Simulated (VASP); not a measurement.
All values below come from r2SCAN meta-GGA, VASP's PBE PAW potentials (set 64) (plane waves; VASP 6.6.1). Each cell was relaxed at this level, without spin-orbit coupling.

Task: Which of these comes out without a gap?
(A) NaH, Fm-3m (225)
(B) ZnSiP2, I-42d (122)
(C) AuZn, Pm-3m (221)
(D) CsI, Pm-3m (221)

Result: C, AuZn, Pm-3m (221). The others have gaps of 1.56 eV (ZnSiP2, I-42d (122)), 4.49 eV (CsI, Pm-3m (221)), 4.44 eV (NaH, Fm-3m (225)).
